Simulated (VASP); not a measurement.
Calculation: LDA (Ceperley-Alder, Perdew-Zunger), VASP's LDA PAW potentials (set 64) (plane waves; VASP).

VASP ran on this input.

### KPOINTS
```
Automatic mesh
0
Gamma
9 9 9
0 0 0
```

POSCAR:
```
Mg2Sn
1.0
  0.0000000000   2.9053221186   2.9053221186
  2.9053221186   0.0000000000   2.9053221186
  2.9053221186   2.9053221186   0.0000000000
Mg Sn
2 1
Direct
  0.2500000000   0.2500000000   0.2500000000
  0.7500000000   0.7500000000   0.7500000000
  0.0000000000   1.0000000000   1.0000000000
```

### INCAR
```
SYSTEM = Mg2Sn
PREC = Accurate; ENCUT = 500; LREAL = .FALSE.
LASPH = .TRUE.
EDIFF = 1E-6; NELM = 100; ALGO = Normal
LMAXMIX = 4
ISMEAR = 1; SIGMA = 0.1
IBRION = 2; NSW = 40; ISIF = 3
EDIFFG = -0.02; PSTRESS = 450
LWAVE = .FALSE.; LCHARG = .FALSE.
```

POTCAR, in this order: Mg Sn_d (LDA.64 set). Program: vasp_std.

Unless said otherwise, spin-orbit coupling is left out, though it shifts the bands of the heavy elements here.

### Question
What does the run give for the energy per atom (σ→0, without the pressure-volume term) and the band gap (on the k-mesh)?

### Answer

The energy per atom (σ→0) comes out as -2.170 eV/atom and the band gap (on the k-mesh) comes out as none (metal, semimetal or under 0.01 eV).

### OSZICAR
```
...
DAV:   5    -0.697138825832E+01   -0.63216E-02   -0.63215E-02  1249   0.269E+00    0.490E+00
DAV:   6    -0.664178087133E+01    0.32961E+00   -0.19036E-01  1030   0.254E+00    0.275E+00
DAV:   7    -0.651161404623E+01    0.13017E+00   -0.21049E-01  1015   0.405E+00    0.358E-01
DAV:   8    -0.651063194549E+01    0.98210E-03   -0.84874E-03  1120   0.100E+00    0.134E-01
DAV:   9    -0.651047476465E+01    0.15718E-03   -0.26185E-04  1127   0.188E-01    0.246E-02
DAV:  10    -0.651047056981E+01    0.41948E-05   -0.21041E-05  1180   0.802E-02    0.499E-03
DAV:  11    -0.651047025410E+01    0.31571E-06   -0.68401E-07   716   0.122E-02
   1 F= 0.72652653E+01 E0= 0.72654519E+01  d E =0.726527E+01
```

The compound is Mg2Sn, held in its ambient-pressure antifluorite structure, which need not be the stable phase under compression. It was relaxed first under an external pressure of 45 GPa. F and E0 in the last line of OSZICAR include the pressure-volume term, so they are enthalpies.
